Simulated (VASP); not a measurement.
# AgAu (P4/mmm) in VASP: single point with PBE

Aim: the single point of AgAu with PBE.

Everything below comes from runs of VASP 6.6.1. Logs are shortened: lines on timing, memory, paths and dates and some standing lists are left out, and cuts for length are marked.

### Step 1. The cell of the first run

It takes space group P4/mmm (No. 123, tetragonal). The conventional cell has a = 3.057 Å, b = 3.057 Å, c = 4.295 Å, α = 90.00°, β = 90.00°, γ = 90.00°. Within 4.0 Å of Ag (site symmetry 4/mmm) lie 8 Au at 3.05 Å and 4 Ag at 3.06 Å. Within 4.0 Å of Au (site symmetry 4/mmm) lie 8 Ag at 3.05 Å and 4 Au at 3.06 Å.

### Step 2. Single point, PBE

Input file INCAR:

```
SYSTEM = AgAu
PREC = Accurate
ENCUT = 500
EDIFF = 1E-6
ISMEAR = -1
SIGMA = 0.05
LREAL = .FALSE.
LASPH = .TRUE.
NELM = 120
ALGO = Normal
ISIF = 2
LWAVE = .FALSE.
LCHARG = .FALSE.
GGA = PE
NBANDS = 18
GGA_COMPAT = .FALSE.
```

Input file KPOINTS:

```
Automatic mesh
0
G
  9 9 6
  0 0 0
```

Input file POSCAR:

```
AgAu
1.0
    3.0573803200      0.0000000000      0.0000000000
    0.0000000000      3.0573803200      0.0000000000
    0.0000000000      0.0000000000      4.2952929800
Ag Au
1 1
Direct
    0.0000000000      0.0000000000      0.0000000000
    0.5000000000      0.5000000000      0.5000000000
```

Potentials or basis: VASP PAW PBE potentials, release 64 (Ag, Au).

Run with:

```console
> cat potpaw_PBE.64/Ag/POTCAR potpaw_PBE.64/Au/POTCAR > POTCAR
> mpirun -np 1 vasp_std > vasp.out
```

OUTCAR:

```text
SYSTEM = AgAu
   PREC = Accurate
   ENCUT = 500
   EDIFF = 1E-6
   ISMEAR = -1
   LREAL = .FALSE.
   LASPH = .TRUE.
   NELM = 120
   ISIF = 2
   GGA = PE

 ion  position               nearest neighbor table
   1  0.000  0.000  0.000-   2 3.05   2 3.05   2 3.05   2 3.05   2 3.05   2 3.05   2 3.05   2 3.05

   2  0.500  0.500  0.500-   1 3.05   1 3.05   1 3.05   1 3.05   1 3.05   1 3.05   1 3.05   1 3.05

  LATTYP: Found a simple tetragonal cell.
 ALAT       =     3.0573803200
 C/A-ratio  =     1.4048932519

  Lattice vectors:

 A1 = (   3.0573803200,   0.0000000000,   0.0000000000)
 A2 = (   0.0000000000,   3.0573803200,   0.0000000000)
 A3 = (   0.0000000000,   0.0000000000,   4.2952929800)

Analysis of symmetry for initial positions (statically):
=====================================================================
 Subroutine PRICEL returns:
 Original cell was already a primitive cell.

 Routine SETGRP: Setting up the symmetry group for a
 simple tetragonal supercell.

 Subroutine GETGRP returns: Found 16 space group operations
 (whereof 16 operations were pure point group operations)
 out of a pool of 16 trial point group operations.

The static configuration has the point symmetry D_4h.

Analysis of symmetry for dynamics (positions and initial velocities):
=====================================================================
 Subroutine PRICEL returns:
 Original cell was already a primitive cell.

 Routine SETGRP: Setting up the symmetry group for a
 simple tetragonal supercell.

 Subroutine GETGRP returns: Found 16 space group operations
 (whereof 16 operations were pure point group operations)
 out of a pool of 16 trial point group operations.

The dynamic configuration has the point symmetry D_4h.

 Subroutine INISYM returns: Found 16 space group operations
 (whereof 16 operations are pure point group operations),
 and found     1 'primitive' translations

----------------------------------------------------------------------------------------

                                     Primitive cell

  volume of cell :      40.1506

  direct lattice vectors                    reciprocal lattice vectors
     3.057380320  0.000000000  0.000000000     0.327077398  0.000000000  0.000000000
     0.000000000  3.057380320  0.000000000     0.000000000  0.327077398  0.000000000
     0.000000000  0.000000000  4.295292980     0.000000000  0.000000000  0.232812990

  length of vectors
     3.057380320  3.057380320  4.295292980     0.327077398  0.327077398  0.232812990

  position of ions in fractional coordinates (direct lattice)
     0.000000000  0.000000000  0.000000000
     0.500000000  0.500000000  0.500000000

  ion indices of the primitive-cell ions
   primitive index   ion index
                 1           1
                 2           2

----------------------------------------------------------------------------------------

 KPOINTS: Automatic mesh

Automatic generation of k-mesh.
 Grid dimensions read from file:
 generate k-points for:    9    9    6

 Generating k-lattice:

  Cartesian coordinates                     Fractional coordinates (reciprocal lattice)
     0.036341933  0.000000000  0.000000000     0.111111111  0.000000000  0.000000000
     0.000000000  0.036341933  0.000000000     0.000000000  0.111111111  0.000000000
     0.000000000  0.000000000  0.038802165     0.000000000  0.000000000  0.166666667

  Length of vectors
     0.036341933  0.036341933  0.038802165

  Shift w.r.t. Gamma in fractional coordinates (k-lattice)
     0.000000000  0.000000000  0.000000000

 Subroutine IBZKPT returns following result:
 ===========================================

 Found     60 irreducible k-points:

 Following reciprocal coordinates:
            Coordinates               Weight
  0.000000  0.000000  0.000000      1.000000
  0.111111  0.000000  0.000000      4.000000
  0.222222  0.000000  0.000000      4.000000
  0.333333  0.000000  0.000000      4.000000
  0.444444  0.000000  0.000000      4.000000
  0.111111  0.111111  0.000000      4.000000
[... 16 lines left out ...]
  0.333333  0.111111  0.166667     16.000000
  0.444444  0.111111  0.166667     16.000000
 [... further k-points ...]
   k-points           NKPTS =     60   k-points in BZ     NKDIM =     60   number of bands    NBANDS=     18
   number of dos      NEDOS =    301   number of ions     NIONS =      2
   total plane-waves  NPLWV =  18432
   dimension x,y,z NGX =    24 NGY =   24 NGZ =   32
   dimension x,y,z NGXF=    48 NGYF=   48 NGZF=   64
   ions per type =               1   1
   NGX,Y,Z   is equivalent  to a cutoff of  13.05, 13.05, 12.39 a.u.
   NGXF,Y,Z  is equivalent  to a cutoff of  26.10, 26.10, 24.77 a.u.
 SYSTEM =  AgAu
   PREC   = accura    normal or accurate (medium, high low for compatibility)
   ISTART =      0    job   : 0-new  1-cont  2-samecut
   ICHARG =      2    charge: 1-file 2-atom 10-const
   ISPIN  =      1    spin polarized calculation?
   LNONCOLLINEAR =      F non collinear calculations
   LSORBIT =      F    spin-orbit coupling
   LASPH  =      T    aspherical Exc in radial PAW
   ENCUT  =  500.0 eV  36.75 Ry    6.06 a.u.   5.57  5.57  7.83*2*pi/ulx,y,z
   NELM   =    120;   NELMIN=  2; NELMDL= -5     # of ELM steps
   EDIFF  = 0.1E-05   stopping-criterion for ELM
   LREAL  =      F    real-space projection
   EDIFFG = 0.1E-04   stopping-criterion for IOM
   NSW    =      0    number of steps for IOM
   IBRION =     -1    ionic relax: 0-MD 1-quasi-New 2-CG
   NFREE  =      0    steps in history (QN), initial steepest desc. (CG)
   ISIF   =      2    stress and relaxation
   ISYM   =      2    0-nonsym 1-usesym 2-fastsym
   POTIM  = 0.5000    time-step for ionic-motion
   TEBEG  =    0.0;   TEEND  =   0.0 temperature during run
   PSTRESS=    0.0 pullay stress
   NELECT =      22.0000    total number of electrons
   NUPDOWN=      -1.0000    fix difference up-down
   EMIN   =  10.00;   EMAX   =-10.00  energy-range for DOS
   EFERMI =   0.00;   METHOD = LEGACY
   ISMEAR =    -1;   SIGMA  =   0.05  broadening in eV -4-tet -1-fermi 0-gaus
   EFERMI_NEDOS =   21; number of points for ismear=-14 and -15
   IALGO  =     38    algorithm
   IMIX   =      4    mixing-type and parameters
     AMIX     =   0.40;   BMIX     =  1.00
     AMIX_MAG =   1.60;   BMIX_MAG =  1.00
  volume/ion in A,a.u.               =      20.08       135.47
  Fermi-wavevector in a.u.,A,eV,Ry     =   1.339631  2.531535 24.417164  1.794611
  Thomas-Fermi vector in A             =   2.468007
   LORBIT       =      0    0 simple, 1 ext, 2 COOP (PROOUT), +10 PAW based schemes
   GGA     = PE    functional components
   LHFCALC =     F    Hartree Fock is set to
   AEXX    =    0.0000 exact exchange contribution
   IVDW    =     0    specifies the selected vdW correction
   LEPSILON=     F    determine dielectric tensor
   LRPA    =     F    only Hartree local field effects (RPA)
 non-spin polarized calculation
  energy-cutoff  :      500.00
  volume of cell :       40.15
 maximum number of plane-waves:      1039
 NGX is ok and might be reduce to    24
   NGX = 11   NGY = 11   NGZ = 15

 number of electron      21.9999995 magnetization

 Free energy of the ion-electron system (eV)
  ---------------------------------------------------
  ext. energy  EPLUGINS =         0.00000000
  ---------------------------------------------------
  free energy    TOTEN  =        -5.91979220 eV

  energy without entropy =       -5.91262876  energy(sigma->0) =       -5.91621048

 E-fermi :   6.6447     XC(G=0): -11.5047

 val. band max:        6.6186188599   @ k =   0.4444   0.1111   0.5000
 cond. band min:       6.6532169026   @ k =   0.4444   0.3333   0.1667
 fundamental gap:      0.0345980427
 Fermi energy:         6.6447304007

 k-point     1 :       0.0000    0.0000    0.0000
  band No.  band energies     occupation
      1      -0.8627      2.00000
      2       1.1298      2.00000
      3       1.2463      2.00000
      4       2.5441      2.00000
      5       2.5441      2.00000
      6       2.5922      2.00000
[... 10 lines left out ...]
     17      21.8550      0.00000
     18      22.9925      0.00000

 k-point     2 :       0.1111    0.0000    0.0000
  band No.  band energies     occupation
      1      -0.6263      2.00000
      2       1.2350      2.00000
      3       1.3713      2.00000
      4       2.4866      2.00000
      5       2.5989      2.00000
      6       2.6709      2.00000
[... 10 lines left out ...]
     17      22.1783      0.00000
     18      23.2379      0.00000

 k-point     3 :       0.2222    0.0000    0.0000
  band No.  band energies     occupation
      1       0.0316      2.00000
      2       1.4461      2.00000
      3       1.7702      2.00000
      4       2.3522      2.00000
      5       2.7543      2.00000
      6       2.8167      2.00000
[... 10 lines left out ...]
     17      20.9490      0.00000
     18      22.4764      0.00000

 k-point     4 :       0.3333    0.0000    0.0000
  band No.  band energies     occupation
      1       0.9183      2.00000
      2       1.7228      2.00000
      3       2.2300      2.00000
      4       2.2416      2.00000
      5       2.8098      2.00000
      6       2.8441      2.00000
[... 10 lines left out ...]
     17      19.5150      0.00000
     18      22.2336      0.00000

 k-point     5 :       0.4444    0.0000    0.0000
  band No.  band energies     occupation
      1       1.6037      2.00000
      2       1.9881      2.00000
      3       2.2051      2.00000
      4       2.4587      2.00000
      5       2.5196      2.00000
      6       2.6856      2.00000
[... 10 lines left out ...]
     17      21.5713      0.00000
     18      22.1542      0.00000

 k-point     6 :       0.1111    0.1111    0.0000
  band No.  band energies     occupation
      1      -0.3927      2.00000
      2       1.3658      2.00000
      3       1.4640      2.00000
      4       2.3797      2.00000
      5       2.6982      2.00000
      6       2.7601      2.00000
[... 10 lines left out ...]
     17      23.2162      0.00000
     18      23.2496      0.00000

 k-point     7 :       0.2222    0.1111    0.0000
  band No.  band energies     occupation
      1       0.2496      2.00000
      2       1.5861      2.00000
      3       1.8241      2.00000
      4       2.2129      2.00000
      5       2.8300      2.00000
      6       2.8862      2.00000
[... 10 lines left out ...]
     17      21.1233      0.00000
     18      23.2848      0.00000

 k-point     8 :       0.3333    0.1111    0.0000
  band No.  band energies     occupation
      1       1.0887      2.00000
      2       1.8560      2.00000
      3       2.0762      2.00000
      4       2.2029      2.00000
      5       2.5593      2.00000
      6       2.7144      2.00000
[... 10 lines left out ...]
     17      18.9628      0.00000
     18      22.6158      0.00000
[... 229 lines left out ...]
     17      20.9673      0.00000
     18      22.0884      0.00000

 k-point    20 :       0.4444    0.0000    0.1667
  band No.  band energies     occupation
      1       1.2607      2.00000
      2       1.6770      2.00000
      3       2.3392      2.00000
      4       2.5325      2.00000
      5       2.7778      2.00000
      6       2.9477      2.00000
[... 10 lines left out ...]
     17      21.6710      0.00000
     18      21.9391      0.00000

 k-point    21 :       0.1111    0.1111    0.1667
  band No.  band energies     occupation
      1      -0.1589      2.00000
      2       1.4708      2.00000
      3       1.5327      2.00000
      4       2.3840      2.00000
      5       2.7269      2.00000
      6       2.7637      2.00000
[... 10 lines left out ...]
     17      21.2391      0.00000
     18      23.8130      0.00000

 k-point    22 :       0.2222    0.1111    0.1667
  band No.  band energies     occupation
      1       0.4320      2.00000
      2       1.6559      2.00000
      3       1.9024      2.00000
      4       2.2819      2.00000
      5       2.7472      2.00000
      6       2.8807      2.00000
[... 10 lines left out ...]
     17      21.7940      0.00000
     18      23.0359      0.00000

 k-point    23 :       0.3333    0.1111    0.1667
  band No.  band energies     occupation
      1       1.0686      2.00000
      2       1.8296      2.00000
      3       2.1250      2.00000
      4       2.3518      2.00000
      5       2.6324      2.00000
      6       2.7524      2.00000
[... 10 lines left out ...]
     17      21.1165      0.00000
     18      22.1967      0.00000

 k-point    24 :       0.4444    0.1111    0.1667
  band No.  band energies     occupation
      1       1.3879      2.00000
      2       1.7521      2.00000
      3       2.2293      2.00000
      4       2.4478      2.00000
      5       2.5954      2.00000
      6       2.7919      2.00000
[... 10 lines left out ...]
     17      19.3670      0.00000
     18      20.7783      0.00000

 [... further k-points ...]

------------------------ aborting loop because EDIFF is reached ----------------------------------------

  FORCE on cell =-STRESS in cart. coord.  units (eV):
  Direction    XX          YY          ZZ          XY          YZ          ZX
  --------------------------------------------------------------------------------------
  -------------------------------------------------------------------------------------
  Total       -2.4794077     -2.4794077     -2.2064238      0.0000000      0.0000000      0.0000000
  in kB      -98.9388375    -98.9388375    -88.0456267      0.0000000      0.0000000      0.0000000
  external PRESSURE =     -95.3077672 kB  Pullay stress =       0.0000000 kB

 VOLUME and BASIS-vectors are now :
 -----------------------------------------------------------------------------
  energy-cutoff  :      500.00
  volume of cell :       40.15
      direct lattice vectors                 reciprocal lattice vectors
     3.057380320  0.000000000  0.000000000     0.327077398  0.000000000  0.000000000
     0.000000000  3.057380320  0.000000000     0.000000000  0.327077398  0.000000000
     0.000000000  0.000000000  4.295292980     0.000000000  0.000000000  0.232812990

 POSITION                                       TOTAL-FORCE (eV/Angst)
 -----------------------------------------------------------------------------------
      0.00000      0.00000      0.00000         0.000000      0.000000      0.000000
      1.52869      1.52869      2.14765         0.000000      0.000000      0.000000
 -----------------------------------------------------------------------------------
    total drift:                                0.000000      0.000000     -0.000000

  FREE ENERGIE OF THE ION-ELECTRON SYSTEM (eV)
  ---------------------------------------------------
  free  energy   TOTEN  =        -5.9197922010 eV

  energy  without entropy=       -5.9126287591  energy(sigma->0) =       -5.91621048
```

Wall time 25 s (1 thread of Intel Xeon 8259CL, shared host); peak memory 0.18 GiB.

What came out:

| Property | Result |
| --- | --- |
| Free energy | -5.9198 eV |
| Pressure | -9.5 GPa |
| Band gap on the k mesh | zero (band 11 reaches 9.60 eV, above the bottom of band 12 at 4.24 eV) |

Levels at points of the mesh, in eV from the Fermi level:
| k point | band 7 | band 8 | band 9 | band 10 | band 11 | band 12 | band 13 | band 14 | band 15 | band 16 |
| --- | --- | --- | --- | --- | --- | --- | --- | --- | --- | --- |
| (0.00, 0.00, 0.00) | -3.30 | -3.12 | -2.24 | -2.14 | -2.14 | 1.70 | 5.33 | 9.64 | 9.64 | 15.11 |
| (0.00, 0.00, 0.50) | -3.32 | -3.32 | -3.16 | -2.99 | -2.99 | -2.39 | 13.03 | 13.03 | 13.69 | 13.69 |

Caveat: spin-orbit coupling is left out, which moves the levels of the heavy elements.
